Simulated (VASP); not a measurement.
This run uses the HSE06 screened hybrid with VASP's PBE PAW potentials (set 64) (plane waves; VASP).

Input for VASP

### INCAR
```
SYSTEM = FeSi64
PREC = Normal; ENCUT = 400; LREAL = Auto
LASPH = .TRUE.; ISYM = 0
EDIFF = 1E-5; NELM = 50; NELMIN = 4
ALGO = Normal; LMAXMIX = 4
ISMEAR = 0; SIGMA = 0.05
GGA = PE; LHFCALC = .TRUE.; AEXX = 0.25
HFSCREEN = 0.2; PRECFOCK = Fast
MAGMOM = 0.0 0.0 0.0 0.0 0.0 0.0 0.0 0.0 0.0 0.0 0.0 0.0 0.0 0.0 0.0 0.0 0.0 0.0 0.0 0.0 0.0 0.0 0.0 0.0 0.0 0.0 0.0 0.0 0.0 0.0 0.0 0.0 0.0 0.0 0.0 0.0 0.0 0.0 0.0 0.0 0.0 0.0 0.0 0.0 0.0 0.0 0.0 0.0 0.0 0.0 0.0 0.0 0.0 0.0 0.0 0.0 0.0 0.0 0.0 0.0 0.0 0.0 0.0 0.0 3.0
ISPIN = 2
ISIF = 0
LWAVE = .FALSE.; LCHARG = .FALSE.; LORBIT = 10
```

KPOINTS:
```
Regular mesh
0
gamma
  1 1 1
```

POSCAR:
```
FeSi64
1
   10.9370747000     0.0000000000     0.0000000000
    0.0000000000    10.9370747000     0.0000000000
    0.0000000000     0.0000000000    10.9370747000
Si Fe
64 1
Direct
  0.4993009806   0.0001966069   0.0003016454
  0.6259756119   0.1242496698   0.1242536926
  0.7501812485   0.2505684900   0.0001962431
  0.8749174063   0.3749511268   0.1259641943
  0.7499845734   0.0000575412   0.2506097861
  0.8749395495   0.1256710379   0.3749745356
  0.9997605790   0.9999694973   0.9998192843
  0.1244507925   0.1248150888   0.1245860482
  0.2497820538   0.2498011526   0.0009656020
  0.3748274407   0.3748812898   0.1252152759
  0.5001109378   0.4999796009   0.0012189638
  0.6251695543   0.6251790221   0.1248496624
  0.7498933852   0.7499167284   0.0000608227
  0.8748370117   0.8749767231   0.1250039331
  0.2492115097   0.0003871476   0.2494251571
  0.3747601543   0.1237267111   0.3749901399
  0.5017834151   0.2476353754   0.2486215119
  0.6251850478   0.3751990987   0.3756660318
  0.7488987715   0.5000568628   0.2499039495
  0.8749057039   0.6239643292   0.3749918300
  0.5003264792   0.0003786971   0.5004096299
  0.6251252164   0.1248569301   0.6251905102
  0.7493883516   0.2498228907   0.5003772451
  0.8750311676   0.3749789149   0.6246905401
  0.7498179037   0.0000534918   0.7498838336
  0.8747731627   0.1249279776   0.8748970521
  0.9998381104   0.4992591341   0.0002789094
  0.1238360620   0.6260611860   0.1241032572
  0.2506064799   0.7499145233   0.0000014553
  0.3749643165   0.8748705171   0.1255875037
  0.0008167401   0.2498281712   0.2499820782
  0.1248159141   0.3747883930   0.3754715072
  0.2476854520   0.5022020675   0.2482943536
  0.3749689184   0.6255811812   0.3751781043
  0.5003183623   0.7493281481   0.2498121006
  0.6246746499   0.8748674030   0.3750279608
  0.0000565780   0.0002250417   0.4993198316
  0.1240771737   0.1240493064   0.6262510852
  0.2485458327   0.2476834538   0.5024198159
  0.3752231742   0.3753223163   0.6260766682
  0.5022397061   0.5025727311   0.5027943733
  0.6263595691   0.6265607871   0.6264756631
  0.7504785106   0.7500870750   0.4994088794
  0.8751668555   0.8752706235   0.6250468703
  0.2505846735   0.9999738861   0.7502283245
  0.3749297571   0.1256089965   0.8752305422
  0.5003619817   0.2497932623   0.7496772523
  0.6244896971   0.3749610692   0.8754994019
  0.7500307921   0.4993884788   0.7503131055
  0.8750928597   0.6250182440   0.8751294228
  0.9996603678   0.7498670460   0.2506947235
  0.1252639899   0.8748574584   0.3750087701
  0.0008206090   0.5001007235   0.5004368913
  0.1246574232   0.6254024269   0.6253168750
  0.2497105258   0.7494459997   0.5003862834
  0.3749898469   0.8748920277   0.6248076094
  0.9999732827   0.2505791205   0.7502416398
  0.1254786905   0.3749584341   0.8753678436
  0.2494534494   0.5003263355   0.7495606795
  0.3749283562   0.6240707562   0.8752963377
  0.4993443495   0.7500948425   0.7506521116
  0.6250171305   0.8752724720   0.8753244215
  0.9999612546   0.7500861003   0.7499974138
  0.1249736543   0.8749295519   0.8750381860
  0.3751278947   0.3754657057   0.3757286264
```

POTCAR, in this order: Si Fe (PBE.64 set). Program: vasp_gam. Read from the step before: WAVECAR.

Output

OUTCAR:
```
 ion  position               nearest neighbor table
   1  0.499  0.000  0.000-   2 2.37  46 2.37  30 2.37  62 2.37
   2  0.626  0.124  0.124-  17 2.35   5 2.37   3 2.37   1 2.37
   3  0.750  0.251  0.000-   2 2.37  48 2.37   4 2.37  26 2.37
   4  0.875  0.375  0.126-   3 2.37  27 2.37  31 2.37  19 2.37
   5  0.750  0.000  0.251-   2 2.37  36 2.37   6 2.37  14 2.37
   6  0.875  0.126  0.375-  37 2.37   5 2.37  31 2.37  23 2.37
   7  1.000  1.000  1.000-   8 2.36  26 2.37  64 2.37  14 2.37
   8  0.124  0.125  0.125-   9 2.36  15 2.36  31 2.36   7 2.36
   9  0.250  0.250  0.001-   8 2.36  10 2.36  58 2.37  46 2.37
  10  0.375  0.375  0.125-   9 2.36  11 2.36  33 2.38  17 2.38  65 2.74
  11  0.500  0.500  0.001-  12 2.36  10 2.36  48 2.37  60 2.37
  12  0.625  0.625  0.125-  11 2.36  19 2.36  35 2.36  13 2.36
  13  0.750  0.750  0.000-  12 2.36  14 2.37  62 2.37  50 2.37
  14  0.875  0.875  0.125-  13 2.37   7 2.37   5 2.37  51 2.37
  15  0.249  0.000  0.249-   8 2.36  16 2.36  52 2.37  30 2.37
  16  0.375  0.124  0.375-  21 2.36  15 2.36  17 2.38  39 2.38  65 2.75
  17  0.502  0.248  0.249-   2 2.35  16 2.38  10 2.38  18 2.39  65 2.41
  18  0.625  0.375  0.376-  23 2.36  19 2.36  41 2.38  17 2.39  65 2.73
  19  0.749  0.500  0.250-  12 2.36  18 2.36  20 2.37   4 2.37
  20  0.875  0.624  0.375-  51 2.37  43 2.37  19 2.37  53 2.37
  21  0.500  0.000  0.500-  22 2.36  16 2.36  56 2.37  36 2.37
  22  0.625  0.125  0.625-  23 2.36  21 2.36  47 2.36  25 2.36
  23  0.749  0.250  0.500-  22 2.36  18 2.36   6 2.37  24 2.37
  24  0.875  0.375  0.625-  57 2.37  49 2.37  23 2.37  53 2.37
...
```

File OSZICAR:
```
       N       E                     dE             d eps       ncg     rms          rms(c)
DAV:   1    -0.407068690756E+03   -0.40707E+03   -0.13352E+01   874   0.104E+01    0.196E+01
DAV:   2    -0.407351250489E+03   -0.28256E+00   -0.13334E+00   968   0.673E+00    0.132E+01
DAV:   3    -0.407402908029E+03   -0.51658E-01   -0.16590E+00   833   0.906E+00    0.926E+00
DAV:   4    -0.407411898112E+03   -0.89901E-02   -0.20678E+00   816   0.115E+01    0.808E+00
DAV:   5    -0.407447585172E+03   -0.35687E-01   -0.22927E+00   778   0.115E+01    0.877E+00
DAV:   6    -0.407428378897E+03    0.19206E-01   -0.28832E+00   802   0.138E+01    0.949E+00
DAV:   7    -0.407471303221E+03   -0.42924E-01   -0.26468E+00   785   0.126E+01    0.104E+01
DAV:   8    -0.407439953047E+03    0.31350E-01   -0.33489E+00   794   0.151E+01    0.110E+01
DAV:   9    -0.407496008871E+03   -0.56056E-01   -0.29519E+00   785   0.134E+01    0.117E+01
DAV:  10    -0.407461271302E+03    0.34738E-01   -0.38277E+00   794   0.162E+01    0.122E+01
DAV:  11    -0.407538890075E+03   -0.77619E-01   -0.34251E+00   785   0.143E+01    0.128E+01
DAV:  12    -0.407500974882E+03    0.37915E-01   -0.46278E+00   802   0.178E+01    0.134E+01
DAV:  13    -0.407624033490E+03   -0.12306E+00   -0.42760E+00   777   0.158E+01    0.143E+01
DAV:  14    -0.407591672180E+03    0.32361E-01   -0.62148E+00   794   0.205E+01    0.152E+01
DAV:  15    -0.407845844691E+03   -0.25417E+00   -0.61355E+00   770   0.184E+01    0.168E+01
DAV:  16    -0.407871660179E+03   -0.25815E-01   -0.10336E+01   818   0.267E+01    0.186E+01
DAV:  17    -0.408740568956E+03   -0.86891E+00   -0.12153E+01   794   0.241E+01    0.229E+01
DAV:  18    -0.409741427434E+03   -0.10009E+01   -0.28004E+01   810   0.439E+01    0.293E+01
DAV:  19    -0.428172091720E+03   -0.18431E+02   -0.80871E+01   882   0.469E+01    0.554E+01
DAV:  20    -0.460657825015E+03   -0.32486E+02   -0.36701E+02   818   0.164E+02    0.560E+01
DAV:  21    -0.483163673160E+03   -0.22506E+02   -0.29114E+02   828   0.373E+01    0.150E+02
DAV:  22    -0.454019439241E+03    0.29144E+02   -0.70986E+02   770   0.814E+01    0.107E+02
DAV:  23    -0.476542934226E+03   -0.22523E+02   -0.98239E+01   860   0.349E+01    0.121E+02
DAV:  24    -0.453799128689E+03    0.22744E+02   -0.10331E+03   820   0.776E+01    0.956E+01
DAV:  25    -0.458256231745E+03   -0.44571E+01   -0.12472E+03  1041   0.333E+01    0.176E+02
DAV:  26    -0.456831735529E+03    0.14245E+01   -0.98131E+02   764   0.103E+02    0.124E+02
DAV:  27    -0.456621659900E+03    0.21008E+00   -0.45089E+02   930   0.360E+01    0.145E+02
DAV:  28    -0.460415996475E+03   -0.37943E+01   -0.12421E+03   772   0.928E+01    0.135E+02
DAV:  29    -0.457749248105E+03    0.26667E+01   -0.92929E+02  1033   0.339E+01    0.134E+02
DAV:  30    -0.453903090788E+03    0.38462E+01   -0.11578E+03   771   0.101E+02    0.139E+02
DAV:  31    -0.450611971811E+03    0.32911E+01   -0.79935E+02   995   0.338E+01    0.132E+02
DAV:  32    -0.459492236904E+03   -0.88803E+01   -0.11582E+03   787   0.100E+02    0.132E+02
DAV:  33    -0.451833091887E+03    0.76591E+01   -0.87799E+02  1066   0.345E+01    0.147E+02
DAV:  34    -0.462810374449E+03   -0.10977E+02   -0.12400E+03   818   0.104E+02    0.139E+02
DAV:  35    -0.460289429658E+03    0.25209E+01   -0.92276E+02   947   0.356E+01    0.121E+02
DAV:  36    -0.461215496609E+03   -0.92607E+00   -0.11410E+03   826   0.951E+01    0.137E+02
DAV:  37    -0.461367287987E+03   -0.15179E+00   -0.91165E+02   970   0.361E+01    0.127E+02
DAV:  38    -0.460519162792E+03    0.84813E+00   -0.11334E+03   810   0.950E+01    0.134E+02
DAV:  39    -0.478063765383E+03   -0.17545E+02   -0.86317E+02  1040   0.362E+01    0.141E+02
DAV:  40    -0.507910023980E+03   -0.29846E+02   -0.11240E+03   835   0.112E+02    0.133E+02
DAV:  41    -0.101668541821E+05   -0.96589E+04   -0.22919E+03   932   0.437E+01    0.406E+02
DAV:  42    -0.351938673109E+06   -0.34177E+06   -0.34325E+06   977   0.452E+02    0.342E+02
DAV:  43    -0.192613399274E+04    0.35001E+06   -0.27445E+03   866   0.882E+01    0.300E+02
DAV:  44    -0.296196295832E+04   -0.10358E+04   -0.30027E+03  1001   0.782E+01    0.271E+02
DAV:  45    -0.157016334317E+05   -0.12740E+05   -0.49694E+03   953   0.241E+02    0.218E+02
DAV:  46    -0.426052975410E+04    0.11441E+05   -0.36246E+03   940   0.764E+01    0.117E+02
DAV:  47    -0.303160082566E+05   -0.26055E+05   -0.10825E+05   955   0.470E+02    0.160E+02
DAV:  48    -0.615767504546E+04    0.24158E+05   -0.43181E+03  1003   0.118E+02    0.234E+02
DAV:  49    -0.119961323801E+06   -0.11380E+06   -0.54144E+05   898   0.189E+02    0.394E+02
DAV:  50    -0.548752844747E+06   -0.42879E+06   -0.44309E+06   868   0.192E+02
   1 F= -.54875284E+06 E0= -.54875284E+06  d E =-.667101E-02  mag=    75.9418
```

File OUTCAR:
```
------------------------ aborting loop EDIFF was not reached (unconverged)  ----------------------------
  volume of cell :     1308.29
      direct lattice vectors                 reciprocal lattice vectors
    10.937074700  0.000000000  0.000000000     0.091432127  0.000000000  0.000000000
     0.000000000 10.937074700  0.000000000     0.000000000  0.091432127  0.000000000
     0.000000000  0.000000000 10.937074700     0.000000000  0.000000000  0.091432127
 POSITION                                       TOTAL-FORCE (eV/Angst)
 -----------------------------------------------------------------------------------
      5.46089      0.00215      0.00330      -321.856798   -337.156706    453.734314
      6.84634      1.35893      1.35897      -401.004257    325.943448     28.886156
      8.20479      2.74049      0.00215      -212.846641     24.976361    161.266723
      9.56904      4.10087      1.37768       836.812673    134.842610     16.330113
      8.20264      0.00063      2.74094      -106.634109     54.981571    -98.953072
      9.56928      1.37447      4.10112        94.189420    239.015600   -243.715505
     10.93446     10.93674     10.93510       155.500965    131.556105      1.696067
      1.36113      1.36511      1.36261      -242.685309    -57.393180   -353.065660
      2.73188      2.73209      0.01056      -152.614089   -135.485753    248.288409
      4.09952      4.10010      1.36949      -910.757196   1321.566389   1190.665776
      5.46975      5.46831      0.01333      -399.364312   -125.104000     93.983105
      6.83753      6.83763      1.36549       139.387684   -105.492416    164.369663
      8.20164      8.20190      0.00067       257.660415   1150.009081    145.116893
      9.56816      9.56969      1.36718      -542.296839    147.277735   -713.166258
      2.72564      0.00423      2.72798       438.400278   -671.272323   -705.045035
      4.09878      1.35321      4.10130       -96.660948   1494.864729    653.859304
      5.48804      2.70841      2.71919      -549.976670    554.673959   1332.625476
      6.83770      4.10358      4.10869     -1878.501311     86.580062    347.556811
      8.19076      5.46916      2.73322      -228.032369   -192.851721    122.409605
      9.56891      6.82434      4.10131       -74.758941    177.593048    182.991002
      5.47211      0.00414      5.47302      -244.148579   -290.795787    959.518909
      6.83704      1.36557      6.83776       -19.185075    -76.552651     91.363082
      8.19612      2.73233      5.47266       197.712818    260.464706    122.968367
      9.57028      4.10117      6.83229       771.851423    291.521765   -426.490215
      8.20081      0.00059      8.20154       262.839751    559.782025   -496.321554
      9.56746      1.36635      9.56881        65.795736    185.987718   -556.631689
     10.93530      5.46043      0.00305      -392.023774   -357.344869    -61.044415
      1.35440      6.84728      1.35733       185.191546    -97.593108    382.238000
      2.74090      8.20187      0.00002       690.236692    394.326475    395.448192
      4.10101      9.56852      1.37356      -606.879291    188.866330    546.944125
      0.00893      2.73239      2.73407      -835.898487     65.292955   -172.700811
      1.36512      4.09909      4.10656       471.835962    743.137167   -177.757732
      2.70895      5.49262      2.71561      2342.762418  -1697.967358   1188.028923
      4.10106      6.84203      4.10335      -441.724317  -1173.325661   -716.434561
      5.47202      8.19546      2.73221      -427.787701    163.724612     -4.029273
      6.83211      9.56849      4.10171        71.028069   -358.713949   -169.170815
      0.00062      0.00246      5.46110        36.721770   -134.395243   -130.061446
      1.35704      1.35674      6.84935       455.749332    254.437953   -110.094741
      2.71836      2.70893      5.49500       653.278196   -512.284805   -678.743810
      4.10384      4.10493      6.84745       469.146503    194.895425   -746.111033
      5.49303      5.49668      5.49910     -1380.151810  -1475.293190  -1923.425342
      6.85054      6.85274      6.85181       187.084919   -106.711251   -190.114507
      8.20804      8.20376      5.46207         2.528876     53.288467   -147.014461
      9.57177      9.57290      6.83618      -292.158074    254.222752      5.508260
      2.74066     10.93679      8.20530       -75.369013    103.722913    375.878846
      4.10063      1.37379      9.57246      -372.273263   -127.569867    172.490336
      5.47250      2.73201      8.19928       296.701836      1.976550    302.671870
      6.83009      4.10098      9.57540      -229.442636      5.925713    322.296269
      8.20314      5.46185      8.20623        28.833101     87.095256     -9.187345
      9.57096      6.83587      9.57136       -34.502645    -87.910384    245.787426
     10.93336      8.20135      2.74187        99.150292   -380.179213   -185.218194
      1.37002      9.56838      4.10150       -16.288187    217.201888    -19.007493
      0.00898      5.46964      5.47332      -823.630022   -996.220178    909.821948
      1.36339      6.84007      6.83914       -82.298866    216.149455   -124.853702
      2.73110      8.19675      5.47276      -651.987848    247.538957   -234.232567
      4.10129      9.56876      6.83357        44.281431     32.232501   -248.488141
     10.93678      2.74060      8.20545      -730.900563    -20.576834   -479.554046
      1.37237      4.10095      9.57396      -264.599500    250.902996    304.199383
      2.72829      5.47211      8.19800        29.915377     -6.188748    254.738943
      4.10062      6.82551      9.57318       -57.700173    -93.910680    124.569834
      5.46137      8.20384      8.20994       256.971030    167.788306    168.751135
      6.83586      9.57292      9.57349       450.755398    -64.474911     -2.597708
     10.93665      8.20375      8.20278       128.181083   -485.790202    179.291617
      1.36685      9.56917      9.57036       -96.200724    -32.774803    216.736106
      4.10280      4.10650      4.10937      4072.635349   -583.033791  -2289.799855
 -----------------------------------------------------------------------------------
    total drift:                             3767.077068  -1638.809457  -2427.750440
  FREE ENERGIE OF THE ION-ELECTRON SYSTEM (eV)
  ---------------------------------------------------
  free  energy   TOTEN  =   -548752.8447470263 eV

  energy  without entropy=  -548752.8380760145  energy(sigma->0) =  -548752.84141152

  exchange ACFDT corr.  =         0.00000000  see jH, gK, PRB 81, 115126

 total charge

# of ion       s       p       d       tot
------------------------------------------
    1        0.697   0.651   0.000   1.348
    2        0.577   0.839   0.000   1.415
    3        0.535   0.767   0.000   1.302
    4        0.899   0.522   0.000   1.421
    5        0.766   0.768   0.000   1.533
    6        0.659   0.605   0.000   1.264
    7        1.241   0.548   0.000   1.789
    8        0.768   0.696   0.000   1.464
    9        0.607   0.743   0.000   1.350
   10        1.509   0.237   0.000   1.746
   11        1.046   0.433   0.000   1.480
   12        0.787   0.796   0.000   1.583
   13        1.866   0.287   0.000   2.153
   14        0.931   0.577   0.000   1.508
   15        1.060   0.528   0.000   1.588
   16        0.995   0.503   0.000   1.498
   17        0.932   0.648   0.000   1.580
   18        0.975   0.524   0.000   1.499
   19        0.678   0.629   0.000   1.307
   20        0.806   0.746   0.000   1.552
   21        0.660   0.689   0.000   1.349
   22        0.796   0.742   0.000   1.538
   23        0.654   0.626   0.000   1.280
...
```
(Selected blocks of OUTCAR.)

**stdout**
```
...
DAV:  31    -0.450611971811E+03    0.32911E+01   -0.79935E+02   995   0.338E+01    0.132E+02
DAV:  32    -0.459492236904E+03   -0.88803E+01   -0.11582E+03   787   0.100E+02    0.132E+02
DAV:  33    -0.451833091887E+03    0.76591E+01   -0.87799E+02  1066   0.345E+01    0.147E+02
DAV:  34    -0.462810374449E+03   -0.10977E+02   -0.12400E+03   818   0.104E+02    0.139E+02
DAV:  35    -0.460289429658E+03    0.25209E+01   -0.92276E+02   947   0.356E+01    0.121E+02
DAV:  36    -0.461215496609E+03   -0.92607E+00   -0.11410E+03   826   0.951E+01    0.137E+02
DAV:  37    -0.461367287987E+03   -0.15179E+00   -0.91165E+02   970   0.361E+01    0.127E+02
DAV:  38    -0.460519162792E+03    0.84813E+00   -0.11334E+03   810   0.950E+01    0.134E+02
DAV:  39    -0.478063765383E+03   -0.17545E+02   -0.86317E+02  1040   0.362E+01    0.141E+02
DAV:  40    -0.507910023980E+03   -0.29846E+02   -0.11240E+03   835   0.112E+02    0.133E+02
DAV:  41    -0.101668541821E+05   -0.96589E+04   -0.22919E+03   932   0.437E+01    0.406E+02
DAV:  42    -0.351938673109E+06   -0.34177E+06   -0.34325E+06   977   0.452E+02    0.342E+02
DAV:  43    -0.192613399274E+04    0.35001E+06   -0.27445E+03   866   0.882E+01    0.300E+02
DAV:  44    -0.296196295832E+04   -0.10358E+04   -0.30027E+03  1001   0.782E+01    0.271E+02
DAV:  45    -0.157016334317E+05   -0.12740E+05   -0.49694E+03   953   0.241E+02    0.218E+02
DAV:  46    -0.426052975410E+04    0.11441E+05   -0.36246E+03   940   0.764E+01    0.117E+02
DAV:  47    -0.303160082566E+05   -0.26055E+05   -0.10825E+05   955   0.470E+02    0.160E+02
DAV:  48    -0.615767504546E+04    0.24158E+05   -0.43181E+03  1003   0.118E+02    0.234E+02
DAV:  49    -0.119961323801E+06   -0.11380E+06   -0.54144E+05   898   0.189E+02    0.394E+02
DAV:  50    -0.548752844747E+06   -0.42879E+06   -0.44309E+06   868   0.192E+02

 -----------------------------------------------------------------------------
|                                                                             |
|           W    W    AA    RRRRR   N    N  II  N    N   GGGG   !!!           |
|           W    W   A  A   R    R  NN   N  II  NN   N  G    G  !!!           |
|           W    W  A    A  R    R  N N  N  II  N N  N  G       !!!           |
|           W WW W  AAAAAA  RRRRR   N  N N  II  N  N N  G  GGG   !            |
|           WW  WW  A    A  R   R   N   NN  II  N   NN  G    G                |
|           W    W  A    A  R    R  N    N  II  N    N   GGGG   !!!           |
|                                                                             |
|     The electronic self-consistency was not achieved in the given           |
|     number of steps (NELM). The forces and other quantities evaluated       |
|     might not be reliable so examine the results carefully. If you find     |
|     spurious results, we suggest increasing NELM, if you were close to      |
|     convergence or switching to a different ALGO or adjusting the           |
|     density mixing parameters otherwise.                                    |
|                                                                             |
 -----------------------------------------------------------------------------

   1 F= -.54875284E+06 E0= -.54875284E+06  d E =-.667101E-02  mag=    75.9418
```

Convergence was not reached: the SCF diverged, so the final energy, forces, charges and moment have no physical meaning.

The supercell is sampled at Γ alone, which is coarse: even in a converged run, total energies, pressure and levels can be off, energies of defects by several tenths of an eV.

The cell is a supercell with a defect, built from Si (diamond): Fe_i. The cell's shape comes from a PBE relaxation.
